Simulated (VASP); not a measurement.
Given:

```
CELL_PARAMETERS angstrom
      0.00000     4.28111     4.28111
      4.28111     0.00000     4.28111
      4.28111     4.28111     0.00000
ATOMIC_POSITIONS crystal
  Rb 0.25000 0.25000 0.25000
  Rb 0.75000 0.75000 0.75000
  Te 0.00000 0.00000 0.00000
```

These are LDA (Ceperley-Alder, Perdew-Zunger), VASP's LDA PAW potentials (set 64) (plane waves; VASP 6.6.1) values and carry that method's errors. Settings: 300 eV cut-off, 6×6×6 Γ-centred mesh, Fermi-Dirac smearing of 0.020 eV, potentials Rb_sv Te.

At this cut-off the stress carries a Pulay error, which pulls relaxed volumes low.

Problem. Give the stress tensor in GPa (positive for a compressed cell).

Solution. 
```
-1.27   0.00   0.00
 0.00  -1.27   0.00
 0.00   0.00  -1.27
```
The pressure is its mean diagonal, -1.27 GPa.

The structure comes from a computed database's Rb2Te entry (Fm-3m); how it stands against other phases isn't given here. The cell was not relaxed at this level.
